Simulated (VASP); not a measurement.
Computed with PBEsol GGA, VASP's PBE PAW potentials (set 64) (plane waves; VASP).

VASP ran on this input.

**POSCAR**
```
HfSe2
1
    1.8546185198    -3.2122932494     0.0000000000
    1.8546185198     3.2122932494    -0.0000000000
    0.0000000000    -0.0000000000     6.1658326172
Hf Se
1 2
Direct
  0.0000000000   0.0000000000   0.0000000000
  0.3333330000   0.6666670000   0.2547517388
  0.6666670000   0.3333330000   0.7452482612
```

**INCAR**
```
SYSTEM = HfSe2
PREC = Accurate
ENCUT = 400
EDIFF = 1E-7
NELM = 100
ALGO = Normal
LREAL = .FALSE.
LASPH = .TRUE.
ISMEAR = 0
SIGMA = 0.01
GGA = PS
LMAXMIX = 6
LWAVE = .FALSE.
LCHARG = .FALSE.
LOPTICS = .TRUE.
NBANDS = 45
NEDOS = 1001
CSHIFT = 0.1
```

File KPOINTS:
```
Automatic mesh
0
Gamma
 16 16 8
0 0 0
```

POTCAR, in this order: Hf_pv Se (PBE.64 set). Program: vasp_std.

The resulting files:

**OSZICAR**
```
       N       E                     dE             d eps       ncg     rms          rms(c)
DAV:   1     0.872530862199E+02    0.87253E+02   -0.72707E+03 19186   0.348E+02
DAV:   2    -0.189839194258E+02   -0.10624E+03   -0.10015E+03 23060   0.117E+02
DAV:   3    -0.234633467897E+02   -0.44794E+01   -0.44398E+01 23136   0.200E+01
DAV:   4    -0.234879429540E+02   -0.24596E-01   -0.24593E-01 22480   0.158E+00
DAV:   5    -0.234880926420E+02   -0.14969E-03   -0.14969E-03 22418   0.116E-01    0.480E+01
DAV:   6    -0.223165225002E+02    0.11716E+01   -0.15435E+00 21386   0.321E+00    0.343E+01
DAV:   7    -0.222426651362E+02    0.73857E-01   -0.39152E-01 21090   0.250E+00    0.226E+00
DAV:   8    -0.222061868621E+02    0.36478E-01   -0.55139E-02 20951   0.836E-01    0.117E+00
DAV:   9    -0.222023727070E+02    0.38142E-02   -0.90298E-03 21475   0.380E-01    0.514E-01
DAV:  10    -0.222024661882E+02   -0.93481E-04   -0.19199E-03 21743   0.116E-01    0.108E-01
DAV:  11    -0.222024780224E+02   -0.11834E-04   -0.22210E-05 22737   0.146E-02    0.181E-01
DAV:  12    -0.222024695504E+02    0.84720E-05   -0.79784E-06 21508   0.114E-02    0.575E-03
DAV:  13    -0.222024701811E+02   -0.63073E-06   -0.23174E-06 22224   0.400E-03    0.142E-02
DAV:  14    -0.222024700451E+02    0.13598E-06   -0.17198E-07 21922   0.114E-03    0.225E-03
DAV:  15    -0.222024700832E+02   -0.38111E-07   -0.15993E-08 17801   0.367E-04
   1 F= -.22202470E+02 E0= -.22202470E+02  d E =-.732706E-16
 imaginary and real dielectric function
```

### OUTCAR
```
------------------------ aborting loop because EDIFF is reached ----------------------------------------
  FORCE on cell =-STRESS in cart. coord.  units (eV):
  Direction    XX          YY          ZZ          XY          YZ          ZX
  --------------------------------------------------------------------------------------
  Total       -0.1405655     -0.1405655      0.0642478      0.0000000     -0.0000000      0.0000000
  in kB       -3.0654761     -3.0654756      1.4011270      0.0000000     -0.0000000      0.0000000
  external PRESSURE =      -1.5766082 kB  Pullay stress =       0.0000000 kB
  volume of cell :       73.47
      direct lattice vectors                 reciprocal lattice vectors
     1.854618520 -3.212293249  0.000000000     0.269597222 -0.155652041  0.000000000
     1.854618520  3.212293249  0.000000000     0.269597222  0.155652041  0.000000000
     0.000000000  0.000000000  6.165832617     0.000000000  0.000000000  0.162184098
 POSITION                                       TOTAL-FORCE (eV/Angst)
 -----------------------------------------------------------------------------------
      0.00000      0.00000      0.00000        -0.000000      0.000000      0.000000
      1.85462      1.07077      1.57076         0.000000     -0.000000      0.008567
      1.85462     -1.07077      4.59508        -0.000000      0.000000     -0.008567
 -----------------------------------------------------------------------------------
    total drift:                                0.000000     -0.000000      0.000000
  FREE ENERGIE OF THE ION-ELECTRON SYSTEM (eV)
  ---------------------------------------------------
  free  energy   TOTEN  =       -22.2024700832 eV

  energy  without entropy=      -22.2024700832  energy(sigma->0) =      -22.20247008

 plasma frequency squared (from intraband transitions) (eV^2)
  --------------------------------------------------------------------------------------
       0.000       0.000      -0.000
      -0.000       0.000       0.000
      -0.000       0.000       0.000

 plasma frequency squared (from interband transitions, int dw w eps(2)(w)) (eV^2)
  --------------------------------------------------------------------------------------
     450.254       0.000      -0.000      -0.000       0.000       0.000
      -0.000       0.000     450.254       0.000      -0.000       0.000
       0.000      -0.000      -0.000      -0.000     451.088       0.000
```
(Selected blocks of OUTCAR.)

Without a dispersion term in the relaxation, distances and binding between the weakly bound layers, chains or molecules are unreliable, and so is what depends on them.

The compound is HfSe2 in the 1T layered structure. It was relaxed first.
